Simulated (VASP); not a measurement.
Output of a VASP run:

### OSZICAR
```
...
DAV:   1     0.253445612039E+04    0.25345E+04   -0.11218E+05  3392   0.174E+03
DAV:   2    -0.884499436577E+01   -0.25433E+04   -0.24744E+04  4064   0.680E+02
DAV:   3    -0.258948357201E+03   -0.25010E+03   -0.24720E+03  5064   0.185E+02
DAV:   4    -0.273598879670E+03   -0.14651E+02   -0.14570E+02  5720   0.398E+01
DAV:   5    -0.274368610380E+03   -0.76973E+00   -0.76698E+00  5328   0.862E+00    0.437E+01
DAV:   6    -0.234744091553E+03    0.39625E+02   -0.24205E+02  4520   0.521E+01    0.176E+01
DAV:   7    -0.234142493988E+03    0.60160E+00   -0.21174E+01  5232   0.164E+01    0.860E+00
DAV:   8    -0.234110203785E+03    0.32290E-01   -0.18046E+00  5432   0.464E+00    0.318E+00
DAV:   9    -0.234125025903E+03   -0.14822E-01   -0.21530E-01  4376   0.209E+00    0.567E-01
DAV:  10    -0.234125274990E+03   -0.24909E-03   -0.26769E-02  5440   0.784E-01    0.275E-01
DAV:  11    -0.234126205903E+03   -0.93091E-03   -0.68223E-03  4848   0.307E-01    0.115E-01
DAV:  12    -0.234126109230E+03    0.96673E-04   -0.16173E-03  4992   0.169E-01    0.642E-02
DAV:  13    -0.234126171011E+03   -0.61781E-04   -0.35548E-04  4104   0.707E-02    0.223E-02
DAV:  14    -0.234126167442E+03    0.35685E-05   -0.51138E-05  5400   0.339E-02    0.140E-02
DAV:  15    -0.234126165378E+03    0.20646E-05   -0.95712E-06  4112   0.107E-02    0.653E-03
DAV:  16    -0.234126165313E+03    0.64952E-07   -0.20765E-06  2544   0.691E-03
   1 F= -.23412617E+03 E0= -.23412608E+03  d E =-.234126E+03
       N       E                     dE             d eps       ncg     rms          rms(c)
DAV:   1    -0.234126222838E+03   -0.57460E-04   -0.32215E-01  3888   0.239E+00    0.207E-01
DAV:   2    -0.234126962621E+03   -0.73978E-03   -0.18392E-02  3960   0.610E-01    0.110E-01
DAV:   3    -0.234126827842E+03    0.13478E-03   -0.11425E-03  5088   0.151E-01    0.472E-02
DAV:   4    -0.234126809624E+03    0.18219E-04   -0.30244E-04  5760   0.637E-02    0.228E-02
DAV:   5    -0.234126814369E+03   -0.47452E-05   -0.55870E-05  5576   0.251E-02    0.139E-02
DAV:   6    -0.234126819224E+03   -0.48551E-05   -0.43716E-06  3208   0.772E-03    0.921E-03
DAV:   7    -0.234126827014E+03   -0.77906E-05   -0.10291E-05  4392   0.104E-02    0.535E-03
DAV:   8    -0.234126827522E+03   -0.50721E-06   -0.12727E-06  2032   0.612E-03
   2 F= -.23412683E+03 E0= -.23412673E+03  d E =-.662209E-03
       N       E                     dE             d eps       ncg     rms          rms(c)
DAV:   1    -0.234126828156E+03   -0.11412E-05   -0.22284E-04  3904   0.638E-02    0.632E-03
DAV:   2    -0.234126828967E+03   -0.81103E-06   -0.12589E-05  3728   0.160E-02    0.340E-03
DAV:   3    -0.234126828846E+03    0.12037E-06   -0.70128E-07  1992   0.444E-03
   3 F= -.23412683E+03 E0= -.23412673E+03  d E =-.663534E-03
       N       E                     dE             d eps       ncg     rms          rms(c)
DAV:   1    -0.234126770197E+03    0.58770E-04   -0.25081E-01  3488   0.196E+00    0.148E-01
DAV:   2    -0.234127382279E+03   -0.61208E-03   -0.11049E-02  4192   0.474E-01    0.959E-02
DAV:   3    -0.234127316987E+03    0.65292E-04   -0.51456E-04  5192   0.964E-02    0.520E-02
DAV:   4    -0.234127283195E+03    0.33792E-04   -0.19403E-04  5808   0.586E-02    0.169E-02
DAV:   5    -0.234127281934E+03    0.12608E-05   -0.37084E-05  5160   0.209E-02    0.112E-02
DAV:   6    -0.234127281077E+03    0.85668E-06   -0.17137E-06  2408   0.612E-03
   4 F= -.23412728E+03 E0= -.23412716E+03  d E =-.452231E-03
```

OUTCAR:
```
------------------------ aborting loop because EDIFF is reached ----------------------------------------
  FORCE on cell =-STRESS in cart. coord.  units (eV):
  Direction    XX          YY          ZZ          XY          YZ          ZX
  --------------------------------------------------------------------------------------
  Total       -0.0292966     -0.0292966     -0.0564001     -0.0000003      0.0000000      0.0000000
  in kB       -0.1700026     -0.1700026     -0.3272788     -0.0000016      0.0000000      0.0000000
  external PRESSURE =      -0.2224280 kB  Pullay stress =       0.0000000 kB
  volume of cell :      276.10
      direct lattice vectors                 reciprocal lattice vectors
    -4.800687941  4.800687956  2.995061345     0.000000000  0.104151739  0.166941489
     4.800687941 -4.800687956  2.995061345     0.104151739 -0.000000000  0.166941489
     4.800687956  4.800687941 -2.995061345     0.104151740  0.104151739  0.000000000
  FREE ENERGIE OF THE ION-ELECTRON SYSTEM (eV)
  ---------------------------------------------------
  free  energy   TOTEN  =      -234.1272810772 eV

  energy  without entropy=     -234.1270435529  energy(sigma->0) =     -234.12716232

 reached required accuracy - stopping structural energy minimisation
```
(Selected blocks of OUTCAR.)

File POSCAR:
```
NbO2
1
   -4.8023212294     4.8023212569     2.9941058676
    4.8023212294    -4.8023212569     2.9941058676
    4.8023212569     4.8023212294    -2.9941058676
Nb O
8 16
Direct
  0.6448227449   0.8872769176   0.7324759906
  0.6372769176   0.4048009271   0.7424541727
  0.1548009271   0.9123467544   0.2675240094
  0.6623467544   0.8948227449   0.2575458273
  0.1051772551   0.3627230824   0.7675240094
  0.1127230824   0.8451990729   0.7575458273
  0.5951990729   0.3376532456   0.2324759906
  0.0876532456   0.3551772551   0.2424541727
  0.7396648215   0.2132529716   0.7426564950
  0.9632529716   0.7205964766   0.9735881502
  0.4705964766   0.9970083264   0.2573435050
  0.7470083264   0.9896648215   0.0264118498
  0.0103351785   0.0367470284   0.7573435050
  0.7867470284   0.5294035234   0.5264118498
  0.2794035234   0.2529916736   0.2426564950
  0.0029916736   0.2603351785   0.4735881502
  0.4616492335   0.5107336769   0.7453368728
  0.2607336769   0.0153968042   0.5490844434
  0.7653968042   0.7163123608   0.2546631272
  0.4663123608   0.7116492335   0.4509155566
  0.2883507665   0.7392663231   0.7546631272
  0.4892663231   0.2346031958   0.9509155566
  0.9846031958   0.5336876392   0.2453368728
  0.2836876392   0.5383507665   0.0490844434
```

Problem. Write an INCAR and KPOINTS that could have produced this output.

Solution. Several could match; the one computed here: the input of the run itself, PBEsol GGA, plane waves, VASP's PBE PAW potentials (set 64).

### KPOINTS
```
Automatic mesh
0
Gamma
4 4 4
0 0 0
```

INCAR:
```
# general
SYSTEM  = NbO2
PREC    = Accurate
ENCUT   = 520
LREAL   = Auto   # projection in real space or not
LASPH   = T   # aspherical one-centre terms

# electronic loop
EDIFF   = 1E-6
NELM    = 100   # most electronic steps
ALGO    = Normal   # blocked Davidson
LMAXMIX = 4   # l cut-off of mixed one-centre charges

# smearing
ISMEAR  = 0   # Gaussian
SIGMA   = 0.05   # width (eV)

# functional
GGA     = PS   # PBEsol

# ions
IBRION  = 2
NSW     = 60   # most ionic steps
ISIF    = 3
EDIFFG  = -0.02   # ionic stop

# output
LWAVE   = F
LCHARG  = F
```

POTCAR, in this order: Nb_sv O (PBE.64 set). Program: vasp_std.

The structure comes from a computed database's NbO2 entry (I4_1/a); how it stands against other phases isn't given here. This run relaxes it. Symmetry was kept, so distortions that lower it aren't found. The start is the result of an earlier pass.
